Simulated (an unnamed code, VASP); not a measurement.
# Cross-check of Ta9Te7Se11 (TaSe1.2Te0.8, 1T polymorph) between VASP and the unnamed code, part 3 of 3

Aim: how closely do two programs agree when they are given the same cell, functional and k mesh? The cell is invented: As first built, before any earlier steps moved the atoms or strained the cell (in the runner's words): 3x3x1 conventional cells of the TaSe2 type (27 atoms: 11 Se, 7 Te, 9 Ta); Se/Te share their sites, the best of 600 random draws by like-pair counts in two shells; start lattice of TaSe2; atoms moved at random by 0.02 A. It may not be a known or stable phase. Of the first pair: The structure shown is the start of the unnamed-code relaxation below; VASP solves that cell, so the two are compared at the walk's first step.

VASP 6.6.1 and the unnamed code.

So far. Step 4 (Differences): The forces differ by 16 meV/Å r.m.s., which is 1.1 % of the r.m.s. force of 1.433 eV/Å (both taken over all components). Step 5 (unnamed code: relaxation, PBE): This is the run of step 2 again, met here at its other cell.

## Step 6: VASP: single point, PBE, relaxed cell, pair 2

Level of this step: PBE; plane waves and PAW (Se, Te, Ta_pv); invented cell (VASP).

The same cell, functional, mesh and smearing now go to VASP, with its own data sets.

The input, INCAR:

```
SYSTEM = Ta9Te7Se11
PREC = Accurate
ENCUT = 500
EDIFF = 1E-06
NELM = 120
ISMEAR = 1
SIGMA = 0.15
LREAL = .FALSE.
ALGO = Normal
GGA = PE
NBANDS = 124
LASPH = .TRUE.
LORBIT = 11
LWAVE = .FALSE.
LCHARG = .FALSE.
ISIF = 2
GGA_COMPAT = .FALSE.
KPAR = 4
```

The input, POSCAR:

```
Ta9Te7Se11
1.0
   10.7156080000     -0.0293030000      0.0047100000
   -5.3831810000      9.3156210000      0.1508320000
    0.0029520000      0.1108660000      7.3015770000
Se Te Ta
11 7 9
Direct
    0.1024500000      0.5518400000      0.2222600000
    0.2239700000      0.7905700000      0.7502900000
    0.1145600000      0.8875800000      0.2539300000
    0.5535900000      0.1146000000      0.7721900000
    0.4384900000      0.2058600000      0.2365300000
    0.5606900000      0.4489100000      0.7999600000
    0.4414000000      0.8914300000      0.2327000000
    0.8913600000      0.1106800000      0.7919800000
    0.7708700000      0.2124200000      0.2291300000
    0.8891700000      0.4560900000      0.8022200000
    0.7830400000      0.8934700000      0.2142400000
    0.2269300000      0.1111700000      0.7129700000
    0.1047000000      0.2126500000      0.2582100000
    0.2297300000      0.4526000000      0.7686300000
    0.4400700000      0.5517200000      0.2126300000
    0.5577800000      0.7808600000      0.7598600000
    0.7820100000      0.5478200000      0.2577200000
    0.9023500000      0.7875000000      0.7184000000
    0.0228700000      0.9906900000      0.9995700000
    0.9849300000      0.3230700000      0.9966000000
    0.0231200000      0.7019000000      0.0026900000
    0.3167500000      0.9927000000      0.9980200000
    0.3226800000      0.2941800000      0.9997800000
    0.3147500000      0.6931300000      0.0065300000
    0.6543700000      0.0053800000      0.0003900000
    0.6513000000      0.3153800000      0.0034200000
    0.7069000000      0.6876500000      0.0038500000
```

The input, KPOINTS:

```
Automatic mesh
0
Gamma
3 3 4
0 0 0
```

The projector-augmented-wave data sets are Se, Te and Ta_pv (PBE family, release 64).

Launch:

```sh
$ mpirun -np 4 vasp_std
```

Output:

```text
[banner, memory and clock lines left out]
running    4 mpi-ranks, on    1 nodes
[...]
[... a notice as in an earlier step ...]

 LDA part: xc-table for (Slater+PW92), standard interpolation
 POSCAR, INCAR and KPOINTS ok, starting setup
[...]
entering main loop
       N       E                     dE             d eps       ncg     rms          rms(c)
DAV:   1     0.163499197678E+04    0.16350E+04   -0.95022E+04  5336   0.144E+03
DAV:   2    -0.483499010419E+02   -0.16833E+04   -0.16381E+04  5668   0.329E+02
DAV:   3    -0.187326322772E+03   -0.13898E+03   -0.13489E+03  5728   0.827E+01
DAV:   4    -0.193040225099E+03   -0.57139E+01   -0.56391E+01  5616   0.164E+01
[...]
DAV:  18    -0.183724899963E+03   -0.20649E-05   -0.26101E-06  3720   0.559E-03    0.994E-03
DAV:  19    -0.183724901391E+03   -0.14288E-05   -0.35411E-06  4328   0.509E-03    0.351E-03
DAV:  20    -0.183724901605E+03   -0.21393E-06   -0.10202E-06  3016   0.297E-03
   1 F= -.18372490E+03 E0= -.18373162E+03  d E =0.201639E-01
```

From OUTCAR (step 6):

```text
  Total        0.4180653      0.5726572      1.0027956      0.0068015      0.0123156     -0.0276530
  in kB        0.9206720      1.2611175      2.2083771      0.0149784      0.0271217     -0.0608981
  external PRESSURE =       1.4633889 kB  Pullay stress =       0.0000000 kB

 POSITION                                       TOTAL-FORCE (eV/Angst)
 -----------------------------------------------------------------------------------
     -1.87218      5.16237      1.70657         0.003703     -0.011253      0.030632
     -1.85359      7.44127      5.59860         0.000159     -0.004262     -0.029665
     -3.54967      8.29315      1.98850        -0.002329      0.002500      0.035442
      5.31742      1.13696      5.65810        -0.003756     -0.001252     -0.035490
      3.59120      1.93109      1.76016        -0.008722      0.007170      0.030240
      3.59393      4.25413      5.91132        -0.003957      0.004700     -0.022201
     -0.06817      8.31709      1.83561        -0.006970     -0.005059      0.040446
      8.95799      1.09274      5.80360         0.003632      0.007099     -0.025741
      7.11752      1.98164      1.70868         0.014097      0.011413      0.033436
      7.07515      4.31165      5.93045         0.001527      0.001759     -0.026279
      3.58167      8.32403      1.70274        -0.004462      0.005645      0.032772
      1.83535      1.10801      5.22364         0.002403      0.013844     -0.013555
     -0.02205      2.00653      1.91791        -0.003386      0.007113      0.014637
      0.02754      4.29473      5.68156        -0.000828     -0.003169     -0.017027
[...]
-----------------------------------------------------------------------------------
    total drift:                                0.000347      0.000402     -0.000395

  FREE ENERGIE OF THE ION-ELECTRON SYSTEM (eV)
  ---------------------------------------------------
  free  energy   TOTEN  =      -183.7249016054 eV

  energy  without entropy=     -183.7450655511  energy(sigma->0) =     -183.73162292

[... 1 part as in an earlier step ...]

[... 2 further parts left out ...]
[key lines of the parts left out:]
E-fermi :   4.1857
```

The run ends at a pressure of 0.15 GPa, with forces up to 0.041 eV/Å.

## Step 7: Comparison

What differs besides the data sets and the points named for the pairs above, as far as they apply: the data sets hold 405 valence electrons in the unnamed code (on its default PAW (the set named soft_2) files) and 207 in VASP; the cutoff is 420 eV in the unnamed code and 500 eV in VASP; the unnamed code's pressure holds a Pulay correction, VASP's none. Total energies have different zeros and are not compared.

Both answers:

```
      quantity  unnamed  VASP  difference
pressure (GPa)    0.05  0.15       -0.10
```

The largest component of a force difference here is 32 meV/Å.

## Step 8: Outcome

```yaml
r_m_s_force_difference_single_point_pbe_start_cell_pair_1: 1.1 % of the r.m.s. force
difference_in_pressure_single_point_pbe_relaxed_cell_pair_2: -0.097 GPa
r_m_s_force_difference_single_point_pbe_relaxed_cell_pair_2: 12 meV/Å
```

**Reading.** The r.m.s. force difference is 12 meV/Å (single point, PBE, relaxed cell, pair 2), at about the 12 meV/Å picked in this series as the mark of a large difference. The data sets hold unlike numbers of valence electrons (405 in the unnamed code and 207 in VASP), so part of the differences may come from the potentials. How closely two codes agree says nothing of how well the functional describes the real material.

[Lines on the potential files, build, host, timing and source positions are cut from VASP's logs without a mark.]

[Logs are printed without paths, hosts, clocks, repeated set-up lines and the standing remarks that a program may print on its own settings, such as how far it seeks lower states.]

[Hosts, paths, dates, database ids (printed as entryN), source tags and the programs' standing remarks are cut or masked in the printed files.]

[VASP runs that did not converge can be left out without a line of their own.]
